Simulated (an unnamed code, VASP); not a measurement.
## MoS2 in two plane-wave programs

Wanted: the spread between two codes on one cell, functional and k mesh. The cell is taken from a series of runs on this material, whose earlier steps may have relaxed, scaled, displaced or heated it; both programs get it as it stands.

Calculated with the unnamed code; plane waves, with VASP 6.6.1 beside it; PBEsol.

## 1. Starting point

The cell holds 3 atoms: 1 Mo and 2 S. Cell: a = 3.235 Å, b = 3.164 Å, c = 30.000 Å, α = 90.0°, β = 90.0°, γ = 120.7°. Vacuum lies along c.

## 2. VASP: zone-centre phonons, PBEsol, pair 1

Second derivatives magnify differences that forces hide, and they need a tight electronic threshold.

Lines of VASP's logs that name or quote its potential files are left out.

File INCAR:

```
SYSTEM = MoS2
PREC = Accurate
ENCUT = 500
EDIFF = 1E-08
NELM = 120
ISMEAR = 0
SIGMA = 0.01
LREAL = .FALSE.
ALGO = Normal
GGA = PS
NBANDS = 19
LASPH = .TRUE.
LORBIT = 11
LWAVE = .FALSE.
LCHARG = .FALSE.
ISIF = 2
IBRION = 8
GGA_COMPAT = .FALSE.
EFERMI = MIDGAP
NELMDL = -8
KPAR = 2
```

File POSCAR:

```
MoS2
1.0
    3.2348180660      0.0000000000      0.0000000000
   -1.6174090330      2.7198394387      0.0000000000
    0.0000000000      0.0000000000     30.0000000000
Mo S
1 2
Direct
    0.3321330489      0.6642660979      0.3333333333
    0.6672668088      0.3345336178      0.3847412105
    0.6672668088      0.3345336178      0.2819254561
```

File KPOINTS:

```
Automatic mesh
0
Gamma
12 12 1
0 0 0
```

The projector-augmented-wave data sets are Mo_sv and S (PBE family, release 64).

The run is started by

```console
mpirun -np 2 vasp_std
```

Numbers of over 12 decimals in the logs are rounded to 6 here.

The program printed:

```text
[banner, memory and clock lines left out]
running    2 mpi-ranks, on    1 nodes
 distrk:  each k-point on    1 cores,    2 groups
 distr:  one band on    1 cores,    1 groups

 POSCAR found type information on POSCAR MoS
 POSCAR found :  2 types and       3 ions
|                                                                             |
|               ----> ADVICE to this user running VASP <----                  |
|                                                                             |
|     You enforced a specific xc type in the INCAR file but a different       |
|     [... a line on the potential file left out ...]
|     I HOPE YOU KNOW WHAT YOU ARE DOING!                                     |
|                                                                             |

 LDA part: xc-table for (Slater+PW92), standard interpolation
 POSCAR, INCAR and KPOINTS ok, starting setup
 FFT: planning ... GRIDC
 FFT: planning ... GRID_SOFT
 FFT: planning ... GRID
 WAVECAR not read
 entering main loop
       N       E                     dE             d eps       ncg     rms          rms(c)
DAV:   1     0.149366379757E+03    0.14937E+03   -0.12692E+04  2314   0.996E+02
DAV:   2    -0.107012936782E+02   -0.16007E+03   -0.15636E+03  2269   0.213E+02
DAV:   3    -0.247396397479E+02   -0.14038E+02   -0.13976E+02  2259   0.579E+01
DAV:   4    -0.249107939553E+02   -0.17115E+00   -0.17044E+00  2183   0.727E+00
DAV:   5    -0.249145188101E+02   -0.37249E-02   -0.37243E-02  2201   0.102E+00
DAV:   6    -0.249146459374E+02   -0.12713E-03   -0.12713E-03  2222   0.173E-01
DAV:   7    -0.249146520463E+02   -0.61090E-05   -0.61088E-05  2236   0.339E-02
DAV:   8    -0.249146523926E+02   -0.34631E-06   -0.34622E-06  2254   0.739E-03    0.250E+01
DAV:   9    -0.237840630279E+02    0.11306E+01   -0.11039E+01  1740   0.205E+01    0.876E+00
DAV:  10    -0.236042263938E+02    0.17984E+00   -0.53190E+00  1778   0.132E+01    0.599E+00
DAV:  11    -0.233973931521E+02    0.20683E+00   -0.10836E+00  1823   0.637E+00    0.156E+00
DAV:  12    -0.233978248092E+02   -0.43166E-03   -0.40571E-02  2097   0.123E+00    0.853E-01
DAV:  13    -0.233937623787E+02    0.40624E-02   -0.22100E-02  1846   0.954E-01    0.143E-01
DAV:  14    -0.233934803891E+02    0.28199E-03   -0.77071E-04  1841   0.197E-01    0.559E-02
[...]
DAV:  23    -0.233938816514E+02   -0.85960E-05   -0.23145E-07  1763   0.121E-03    0.488E-04
DAV:  24    -0.233938856594E+02   -0.40080E-05   -0.10225E-07  1948   0.107E-03    0.619E-04
DAV:  25    -0.233938879563E+02   -0.22969E-05   -0.50224E-08  1801   0.729E-04    0.182E-04
DAV:  26    -0.233938885780E+02   -0.62169E-06   -0.34848E-09  1662   0.215E-04    0.144E-04
DAV:  27    -0.233938888446E+02   -0.26654E-06   -0.63568E-10  1502   0.101E-04    0.881E-05
DAV:  28    -0.233938889187E+02   -0.74140E-07    0.45019E-10  1278   0.710E-05    0.372E-05
DAV:  29    -0.233938889371E+02   -0.18337E-07    0.66855E-10  1072   0.360E-05    0.111E-05
DAV:  30    -0.233938889399E+02   -0.28472E-08    0.74296E-10  1105   0.174E-05
   1 F= -.23393889E+02 E0= -.23393889E+02  d E =0.000000E+00
 Linear response reoptimize wavefunctions to high precision
DAV:   1    -0.233938889407E+02   -0.82719E-09    0.77552E-10  1117   0.922E-06
DAV:   2    -0.233938889407E+02    0.18190E-11    0.78441E-10  1138   0.342E-06
 Linear response DOF=           6
 Linear response progress:
  Degree of freedom:   1/  6
       N       E                     dE             d eps       ncg     rms          rms(c)
RMM:   1    -0.774067630923E+00   -0.77407E+00    0.36211E+00  3097   0.202E+01
RMM:   2    -0.569710191839E+00    0.20436E+00   -0.27460E-01  4232   0.350E+00    0.192E-01
RMM:   3    -0.568715269459E+00    0.99492E-03   -0.77270E-03  5307   0.529E-01    0.106E-01
RMM:   4    -0.567588897370E+00    0.11264E-02   -0.86459E-04  6097   0.175E-01    0.350E-02
RMM:   5    -0.567428702350E+00    0.16020E-03   -0.94071E-05  6373   0.511E-02    0.711E-03
RMM:   6    -0.567505736642E+00   -0.77034E-04   -0.15577E-05  5816   0.174E-02    0.193E-03
RMM:   7    -0.567532977458E+00   -0.27241E-04   -0.89767E-06  6182   0.686E-03    0.106E-03
RMM:   8    -0.567539870323E+00   -0.68929E-05   -0.58861E-06  6234   0.302E-03    0.412E-04
RMM:   9    -0.567536659626E+00    0.32107E-05   -0.22017E-06  6100   0.162E-03    0.122E-04
RMM:  10    -0.567538704036E+00   -0.20444E-05   -0.15478E-06  6114   0.822E-04    0.580E-05
RMM:  11    -0.567539806621E+00   -0.11026E-05   -0.86157E-07  6300   0.467E-04    0.251E-05
RMM:  12    -0.567540098382E+00   -0.29176E-06   -0.59503E-07  6699   0.269E-04    0.157E-05
RMM:  13    -0.567540459283E+00   -0.36090E-06   -0.30279E-07  6188   0.181E-04    0.479E-06
RMM:  14    -0.567540415240E+00    0.44043E-07   -0.10913E-07  6315   0.121E-04    0.485E-06
RMM:  15    -0.567540428160E+00   -0.12919E-07   -0.79646E-08  6452   0.917E-05    0.636E-06
RMM:  16    -0.567540419727E+00    0.84323E-08   -0.47226E-08  5327   0.770E-05    0.806E-06
 first order change of Fermi-energy   0.80355E-03
 force on displaced ion       1 direction 1 : -19.889  -0.006   0.000
 Linear response progress:
  Degree of freedom:   2/  6
       N       E                     dE             d eps       ncg     rms          rms(c)
RMM:   1    -0.768212874868E+00   -0.76821E+00    0.37041E+00  1793   0.203E+01
[...]
RMM:   1    -0.959169137481E+00   -0.95917E+00    0.41699E+00  1865   0.204E+01
RMM:   2    -0.760245796521E+00    0.19892E+00   -0.28768E-01  2471   0.334E+00    0.199E-01
RMM:   3    -0.758877117350E+00    0.13687E-02   -0.84464E-03  2857   0.527E-01    0.123E-01
RMM:   4    -0.757479776110E+00    0.13973E-02   -0.13165E-03  3304   0.169E-01    0.615E-02
RMM:   5    -0.757053493789E+00    0.42628E-03   -0.34891E-04  3661   0.521E-02    0.926E-03
RMM:   6    -0.757115779073E+00   -0.62285E-04   -0.13658E-05  2962   0.169E-02    0.537E-03
RMM:   7    -0.757130408951E+00   -0.14630E-04   -0.15508E-07  3190   0.598E-03    0.184E-03
RMM:   8    -0.757144741403E+00   -0.14332E-04   -0.65583E-06  3288   0.273E-03    0.977E-04
RMM:   9    -0.757145459080E+00   -0.71768E-06   -0.88726E-07  3336   0.101E-03    0.296E-04
RMM:  10    -0.757145385956E+00    0.73124E-07   -0.97432E-07  3540   0.464E-04    0.143E-04
RMM:  11    -0.757145147168E+00    0.23879E-06    0.13041E-07  3005   0.411E-04    0.927E-05
RMM:  12    -0.757144828634E+00    0.31853E-06   -0.80582E-08  3340   0.209E-04    0.542E-05
RMM:  13    -0.757144936535E+00   -0.10790E-06   -0.15902E-07  3161   0.246E-04    0.168E-05
RMM:  14    -0.757144965414E+00   -0.28878E-07    0.56207E-08  3274   0.126E-04    0.135E-05
RMM:  15    -0.757145062425E+00   -0.97011E-07   -0.32342E-09  3155   0.126E-04    0.541E-06
RMM:  16    -0.757145054519E+00    0.79064E-08    0.23381E-08  3437   0.892E-05    0.459E-06
 first order change of Fermi-energy   0.15791E-03
 force on displaced ion       1 direction 3 :   0.000   0.006 -30.557
 Linear response progress:
  Degree of freedom:   4/  6
       N       E                     dE             d eps       ncg     rms          rms(c)
RMM:   1    -0.106819327813E+00   -0.10682E+00   -0.12851E-01  6956   0.178E+00
RMM:   2    -0.920527273320E-01    0.14767E-01   -0.11797E-02  4711   0.558E-01    0.125E-01
RMM:   3    -0.924062346254E-01   -0.35351E-03   -0.45961E-04  4848   0.125E-01    0.709E-02
RMM:   4    -0.926467568843E-01   -0.24052E-03   -0.65743E-05  4955   0.494E-02    0.145E-02
RMM:   5    -0.926315955574E-01    0.15161E-04   -0.35349E-06  5245   0.108E-02    0.585E-03
RMM:   6    -0.926116453928E-01    0.19950E-04   -0.50921E-07  5108   0.390E-03    0.196E-03
RMM:   7    -0.926207234167E-01   -0.90780E-05   -0.72296E-08  4937   0.139E-03    0.527E-04
RMM:   8    -0.926204758502E-01    0.24757E-06    0.85300E-08  5257   0.407E-04    0.196E-04
RMM:   9    -0.926200566796E-01    0.41917E-06    0.95322E-09  5211   0.150E-04    0.813E-05
RMM:  10    -0.926194959659E-01    0.56071E-06   -0.13318E-08  5015   0.136E-04    0.114E-05
RMM:  11    -0.926195827241E-01   -0.86758E-07   -0.34485E-08  5597   0.820E-05    0.475E-06
RMM:  12    -0.926196152577E-01   -0.32534E-07   -0.76724E-08  5277   0.709E-05    0.109E-06
RMM:  13    -0.926196116198E-01    0.36379E-08   -0.46684E-08  5132   0.666E-05    0.605E-07
 first order change of Fermi-energy  -0.37871E-03
 force on displaced ion       2 direction 1 :  -9.596  -0.001  -0.000
 Linear response progress:
  Degree of freedom:   5/  6
       N       E                     dE             d eps       ncg     rms          rms(c)
RMM:   1    -0.105197157965E+00   -0.10520E+00   -0.12519E-01  4012   0.177E+00
RMM:   2    -0.909717333564E-01    0.14225E-01   -0.11728E-02  2700   0.554E-01    0.125E-01
RMM:   3    -0.913183999544E-01   -0.34667E-03   -0.47336E-04  2797   0.125E-01    0.713E-02
RMM:   4    -0.915607295174E-01   -0.24233E-03   -0.64918E-05  2862   0.494E-02    0.145E-02
RMM:   5    -0.915461772392E-01    0.14552E-04   -0.26455E-06  2791   0.136E-02    0.837E-03
RMM:   6    -0.915299384298E-01    0.16239E-04   -0.27561E-06  2668   0.719E-03    0.313E-03
RMM:   7    -0.915242454859E-01    0.56929E-05   -0.29749E-07  3044   0.268E-03    0.144E-03
RMM:   8    -0.915313737885E-01   -0.71283E-05    0.85718E-08  2820   0.106E-03    0.376E-04
RMM:   9    -0.915316050221E-01   -0.23123E-06    0.20088E-08  3048   0.302E-04    0.691E-05
RMM:  10    -0.915310369534E-01    0.56807E-06    0.63376E-08  2950   0.148E-04    0.200E-05
RMM:  11    -0.915309033535E-01    0.13360E-06    0.30575E-08  3181   0.962E-05    0.922E-06
RMM:  12    -0.915309796720E-01   -0.76318E-07    0.37991E-08  3062   0.752E-05    0.374E-06
RMM:  13    -0.915309620362E-01    0.17636E-07    0.23453E-07  2959   0.705E-05    0.129E-06
RMM:  14    -0.915309656484E-01   -0.36122E-08    0.32682E-09  2716   0.672E-05    0.886E-07
 first order change of Fermi-energy   0.17891E-01
 force on displaced ion       2 direction 2 :   0.000  -9.909  -0.453
 Linear response progress:
  Degree of freedom:   6/  6
       N       E                     dE             d eps       ncg     rms          rms(c)
RMM:   1    -0.172780310875E+00   -0.17278E+00   -0.11823E-01  4097   0.186E+00
RMM:   2    -0.155716979336E+00    0.17063E-01   -0.14495E-02  2778   0.601E-01    0.347E-01
RMM:   3    -0.155805972005E+00   -0.88993E-04   -0.11270E-03  2628   0.181E-01    0.254E-01
RMM:   4    -0.155991937198E+00   -0.18597E-03   -0.41645E-04  2565   0.117E-01    0.569E-02
RMM:   5    -0.155940871961E+00    0.51065E-04   -0.17812E-04  2547   0.810E-02    0.275E-02
RMM:   6    -0.155958437558E+00   -0.17566E-04   -0.11697E-05  2726   0.213E-02    0.602E-03
RMM:   7    -0.155961856636E+00   -0.34191E-05   -0.10500E-06  2968   0.556E-03    0.299E-03
RMM:   8    -0.155965010297E+00   -0.31537E-05   -0.11967E-07  2877   0.143E-03    0.124E-03
RMM:   9    -0.155968223044E+00   -0.32127E-05   -0.21575E-08  2747   0.856E-04    0.507E-04
RMM:  10    -0.155970895706E+00   -0.26727E-05   -0.32430E-08  2967   0.472E-04    0.184E-04
RMM:  11    -0.155973701309E+00   -0.28056E-05   -0.51304E-08  2858   0.504E-04    0.188E-04
RMM:  12    -0.155975201923E+00   -0.15006E-05   -0.39566E-08  2967   0.305E-04    0.681E-05
RMM:  13    -0.155976117950E+00   -0.91603E-06   -0.63008E-08  2937   0.210E-04    0.385E-05
RMM:  14    -0.155976259898E+00   -0.14195E-06   -0.12656E-08  3107   0.166E-04    0.332E-05
RMM:  15    -0.155976273944E+00   -0.14047E-07   -0.10483E-07  3107   0.139E-04    0.875E-06
RMM:  16    -0.155976304152E+00   -0.30208E-07   -0.10579E-07  3107   0.926E-05    0.720E-06
RMM:  17    -0.155976332281E+00   -0.28129E-07    0.78426E-09  3100   0.834E-05    0.425E-06
RMM:  18    -0.155976327638E+00    0.46437E-08   -0.24125E-08  3103   0.744E-05    0.347E-06
 first order change of Fermi-energy   0.20939E+00
 force on displaced ion       2 direction 3 :  -0.000  -0.452 -17.267
 Linear response finished
```

Hardware: 2 MPI ranks of Intel Xeon Platinum 8488C (Sapphire Rapids), shared host.

Parts of OUTCAR (step 2):

```text
ion  position               nearest neighbor table
   1  0.332  0.664  0.333-   3 2.39   2 2.39   3 2.41   2 2.41   3 2.41   2 2.41
   2  0.667  0.335  0.385-   1 2.39   1 2.41   1 2.41
   3  0.667  0.335  0.282-   1 2.39   1 2.41   1 2.41

  LATTYP: Found a base centered orthorhombic cell.
 ALAT       =     3.2348180660
 B/A-ratio  =     1.6816027258
 C/A-ratio  =     9.2740918926

 Subroutine GETGRP returns: Found  4 space group operations
 (whereof  2 operations were pure point group operations)

The static configuration has the point symmetry C_1h.
 The point group associated with its full space group is C_2v.

 Found     43 irreducible k-points:

   k-points           NKPTS =     43   k-points in BZ     NKDIM =     43   number of bands    NBANDS=     19

   dimension x,y,z NGX =    24 NGY =   24 NGZ =  224
   dimension x,y,z NGXF=    48 NGYF=   48 NGZF=  448

   ENCUT  =  500.0 eV  36.75 Ry    6.06 a.u.   5.90  5.77 54.70*2*pi/ulx,y,z

   NELECT =      26.0000    total number of electrons

 k-points in reciprocal lattice and weights: Automatic mesh
   0.00000000  0.00000000  0.00000000       0.007
   0.08333333 -0.00000000  0.00000000       0.028
   0.16666667 -0.00000000  0.00000000       0.028
   0.25000000  0.00000000  0.00000000       0.028
   0.33333333  0.00000000  0.00000000       0.028
   0.41666667 -0.00000000  0.00000000       0.028
   0.50000000  0.00000000  0.00000000       0.014
   0.00000000  0.08333333  0.00000000       0.014
   0.08333333  0.08333333  0.00000000       0.028
[...]
0.16666667  0.41666667  0.00000000       0.014
   0.00000000  0.50000000  0.00000000       0.007

 average (electrostatic) potential at core
       1 -84.7068       2 -94.6318       3 -94.6318

  Total       -2.0753219     -0.5579029     -0.0201810      0.0000000      0.0000000      0.0000000
  in kB      -12.5974220     -3.3865290     -0.1225010      0.0000000      0.0000000      0.0000000
  external PRESSURE =      -5.3688173 kB  Pullay stress =       0.0000000 kB

  energy-cutoff  :      500.00
  volume of cell :      263.95
      direct lattice vectors                 reciprocal lattice vectors
     3.234818066  0.000000000  0.000000000     0.309136396  0.183834381  0.000000000
    -1.617409033  2.719839439  0.000000000     0.000000000  0.367668762  0.000000000
     0.000000000  0.000000000 30.000000000     0.000000000  0.000000000  0.033333333

 POSITION                                       TOTAL-FORCE (eV/Angst)
 -----------------------------------------------------------------------------------
     -0.00000      1.80670     10.00000         0.000000      0.000694      0.000000
      1.61741      0.90988     11.54224        -0.000000     -0.000347      0.000975
      1.61741      0.90988      8.45776        -0.000000     -0.000347     -0.000975
 -----------------------------------------------------------------------------------
    total drift:                                0.000001      0.000019      0.000051

 Eigenvectors and eigenvalues of the dynamical matrix
 ----------------------------------------------------

   1 f  =   13.947794 THz    87.636572 2PiTHz  465.248319 cm-1    57.683414 meV
             X         Y         Z           dx          dy          dz
     -0.000000  1.806697 10.000000     0.000000   -0.000000   -0.632365
      1.617409  0.909878 11.542236    -0.000000    0.028483    0.547034
      1.617409  0.909878  8.457764    -0.000000   -0.028483    0.547034

   2 f  =   12.153002 THz    76.359561 2PiTHz  405.380499 cm-1    50.260754 meV
             X         Y         Z           dx          dy          dz
     -0.000000  1.806697 10.000000     0.000000   -0.151967    0.000000
      1.617409  0.909878 11.542236    -0.000000    0.131606    0.686391
      1.617409  0.909878  8.457764    -0.000000    0.131606   -0.686391

   3 f  =   11.432335 THz    71.831482 2PiTHz  381.341664 cm-1    47.280319 meV
             X         Y         Z           dx          dy          dz
     -0.000000  1.806697 10.000000    -0.000000   -0.614445   -0.000000
      1.617409  0.909878 11.542236     0.000000    0.531377   -0.169903
      1.617409  0.909878  8.457764     0.000000    0.531377    0.169903

   4 f  =   11.249424 THz    70.682216 2PiTHz  375.240395 cm-1    46.523859 meV
             X         Y         Z           dx          dy          dz
     -0.000000  1.806697 10.000000    -0.632749    0.000000   -0.000000
      1.617409  0.909878 11.542236     0.547553   -0.000000    0.000000
      1.617409  0.909878  8.457764     0.547553   -0.000000   -0.000000

   5 f  =    8.480669 THz    53.285618 2PiTHz  282.884683 cm-1    35.073215 meV
             X         Y         Z           dx          dy          dz
     -0.000000  1.806697 10.000000    -0.000000   -0.000000   -0.025458
      1.617409  0.909878 11.542236     0.000000   -0.706533    0.022073
      1.617409  0.909878  8.457764    -0.000000    0.706533    0.022073

   6 f  =    8.389791 THz    52.714613 2PiTHz  279.853315 cm-1    34.697373 meV
             X         Y         Z           dx          dy          dz
     -0.000000  1.806697 10.000000    -0.000000    0.000000    0.000000
      1.617409  0.909878 11.542236     0.707107    0.000000   -0.000000
      1.617409  0.909878  8.457764    -0.707107   -0.000000    0.000000

   7 f/i=    0.001612 THz     0.010129 2PiTHz    0.053771 cm-1     0.006667 meV
             X         Y         Z           dx          dy          dz
     -0.000000  1.806697 10.000000     0.000000   -0.000000   -0.774252
      1.617409  0.909878 11.542236     0.000000   -0.000032   -0.447512
      1.617409  0.909878  8.457764     0.000000    0.000032   -0.447512

   8 f/i=    0.001938 THz     0.012177 2PiTHz    0.064644 cm-1     0.008015 meV
             X         Y         Z           dx          dy          dz
     -0.000000  1.806697 10.000000    -0.000000   -0.774186    0.000000
      1.617409  0.909878 11.542236    -0.000000   -0.447569    0.000113
      1.617409  0.909878  8.457764    -0.000000   -0.447569   -0.000113

   9 f/i=    0.003133 THz     0.019684 2PiTHz    0.104498 cm-1     0.012956 meV
             X         Y         Z           dx          dy          dz
     -0.000000  1.806697 10.000000     0.774357   -0.000000    0.000000
      1.617409  0.909878 11.542236     0.447421   -0.000000    0.000000
      1.617409  0.909878  8.457764     0.447421   -0.000000    0.000000

 ELASTIC MODULI CONTR FROM IONIC RELAXATION (kBar)
 Direction    XX          YY          ZZ          XY          YZ          ZX
 --------------------------------------------------------------------------------
 XX         -80.5207    -51.3800   -195.0987     -0.0000      0.0000     -0.0000
 YY         -51.3800    -75.8319   -183.9124      0.0000      0.0000      0.0000
 ZZ        -195.0987   -183.9124   -554.7401      0.0000      0.0000     -0.0000
 XY          -0.0000      0.0000      0.0000     -6.7650     -0.0000     -0.0000
 YZ           0.0000      0.0000      0.0000     -0.0000   -293.8485     -0.0000
 ZX          -0.0000      0.0000     -0.0000     -0.0000     -0.0000   -240.0358
 --------------------------------------------------------------------------------
```

This run has no spin polarisation, so a moment on Mo, if there is one, isn't seen.

(Continued in part 2 of 3.)

[Lines on the potential files, build, host, timing and source positions are cut from VASP's logs without a mark.]

[Logs are printed without paths, hosts, clocks, repeated set-up lines and the standing remarks that a program may print on its own settings, such as how far it seeks lower states.]

[Hosts, paths, dates, database ids (printed as entryN), source tags and the programs' standing remarks are cut or masked in the printed files.]

[VASP runs that did not converge can be left out without a line of their own.]
